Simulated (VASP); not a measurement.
Given:

```xyz
6
Lattice="6.1496 0.0000 0.0000 0.0000 6.1496 0.0000 0.0000 0.0000 33.5706" Properties=species:S:1:pos:R:3 pbc="T T T"
Cs     3.0748     0.0000     9.0816
Cs     0.0000     3.0748    12.1798
Cs     3.0748     0.0000    15.2497
Cs     6.1496     3.0748    18.3209
Cs     3.0748     0.0000    21.3908
Cs     6.1496     3.0748    24.4891
```

Computed with PBE GGA, VASP's PBE PAW potentials (set 64) (plane waves; VASP). Settings: PREC = Normal, 400 eV cut-off, 5×5×1 Γ-centred mesh, first-order Methfessel-Paxton smearing of 0.10 eV, potentials Cs_sv.

Unless said otherwise, spin-orbit coupling is left out, though it shifts the bands of the heavy elements here.

### Question
Predict the energy per atom (σ→0), band gap (on the k-mesh) with the smallest direct gap where there is one.

### Answer

```yaml
band gap (on the k-mesh): none (metal, semimetal or under 0.01 eV)
energy per atom (σ→0): -0.790 eV/atom
```

The cell is a thin slab with vacuum, built from Cs (bcc): (100) face.
